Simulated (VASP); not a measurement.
Calculation: PBE GGA, VASP's PBE PAW potentials (set 64) (plane waves; VASP).

Input for VASP

### KPOINTS
```
Regular mesh
0
G
 3 3 1
```

### POSCAR
```
Sn in layer 3 of a Ge(100) film
1
    8.1458700000     0.0000000000     0.0000000000
    0.0000000000     8.1458700000     0.0000000000
    0.0000000000     0.0000000000    31.3220000000
Ge Sn H
43 1 16
Direct
  0.0003077230   0.0001107626   0.2693891786
  0.2489831359   0.0004713517   0.3147360186
  0.2496507891   0.2483500293   0.3611543268
  0.0000900615   0.2498263828   0.4072763944
  0.9999353230   0.9999438820   0.4533330572
  0.2492938373   0.9999629234   0.4994567759
  0.2511437234   0.2518228355   0.5449802968
  0.9999225931   0.2589191828   0.5900899151
  0.2650400216   0.9998366332   0.6876430859
  0.2548026034   0.2538484279   0.7306239856
  0.0009400212   0.5000958825   0.2715789507
  0.2510189293   0.5004443711   0.3162085726
  0.2495246628   0.7523450896   0.3611799842
  0.0001528374   0.7502572552   0.4072851231
  0.9997682681   0.5000507145   0.4532964164
  0.2521370831   0.4998653698   0.4984537707
  0.2509538407   0.7481077806   0.5449360523
  0.9999505236   0.7411065458   0.5900736830
  0.0000074393   0.4999963918   0.6378717460
  0.2504163489   0.4999389980   0.6839462210
  0.2547705758   0.7459918014   0.7306237019
  0.5007631766   0.0001966385   0.2706410033
  0.7523414513   0.0003309981   0.3148534458
  0.7511276637   0.2483759630   0.3611727070
  0.5003599370   0.2481355664   0.4068138821
  0.5000214561   0.9999606947   0.4534484926
  0.7503784893   0.0000857294   0.4994503645
  0.7487334727   0.2517752907   0.5449586426
  0.4999909065   0.2503753022   0.5917185393
  0.4998766072   0.9999797519   0.6379038212
  0.7346381786   0.9999906035   0.6877136915
  0.7448489229   0.2538187970   0.7306971420
  0.5008044110   0.5004009880   0.2715505832
  0.7510159138   0.5002517787   0.3161842584
  0.7511172106   0.7520531043   0.3611679712
  0.5003076585   0.7518352283   0.4068151612
  0.4996780757   0.4999591518   0.4518400583
  0.7471299950   0.5000761269   0.4985261167
  0.7486552574   0.7483708752   0.5449666333
  0.4998792798   0.7496087646   0.5916900290
  0.4999689727   0.5000479939   0.6378555738
  0.7490952155   0.4999415966   0.6839996721
  0.7448667061   0.7460442280   0.7307154188
  0.9997783888   0.9999730036   0.6399287876
  0.0000731580   0.1513404642   0.2393967722
  0.0000893236   0.8485408997   0.2394987532
  0.3975558942   0.2671692239   0.7631664118
  0.0976330937   0.2487749673   0.7586280750
  0.0001412731   0.6503519373   0.2411951942
  0.0001916733   0.3496207727   0.2412889529
  0.3975593362   0.7326304163   0.7631825160
  0.0977226591   0.7510356731   0.7586395484
  0.5002880939   0.1509449876   0.2404674832
  0.5002564428   0.8492834009   0.2405363585
  0.9018411229   0.2487807988   0.7587388576
  0.6019607522   0.2672241231   0.7632324552
  0.5001731683   0.6508075645   0.2412267234
  0.5001369634   0.3496777039   0.2413176986
  0.9018683775   0.7509289808   0.7587549916
  0.6020039800   0.7324622991   0.7632569560
```

INCAR:
```
# general
SYSTEM  = Sn in layer 3 of a Ge(100) film
PREC    = Normal
ENCUT   = 450   # plane-wave cut-off (eV)
LREAL   = Auto   # projection in real space or not
LASPH   = T   # aspherical one-centre terms
SYMPREC = 1E-4

# electronic loop
EDIFF   = 1E-6   # SCF stop (eV)
NELM    = 100   # most electronic steps
NELMIN  = 4
ALGO    = Normal
LMAXMIX = 4

# smearing
ISMEAR  = 0
SIGMA   = 0.05

# functional
GGA     = PE

# output
LWAVE   = F
LCHARG  = F
LORBIT  = 11
LVHAR   = T

# other
LDIPOL  = T
IDIPOL  = 3
DIPOL   = 0.5 0.5 0.5
```

POTCAR, in this order: Ge Sn H (PBE.64 set). Program: vasp_std. Read from the step before: WAVECAR.

What will the output report for the number of irreducible k-points (NKPTS), largest plane-wave count, number of space-group operations, FFT grid (NGX, NGY, NGZ)?

```json
{
  "number of irreducible k-points (NKPTS)": "5",
  "largest_plane_wave_count": "45112",
  "number_of_space_group_operations": "1",
  "FFT grid (NGX, NGY, NGZ)": "42 × 42 × 168"
}
```

The cell is a thin slab with vacuum, built from Ge (diamond).
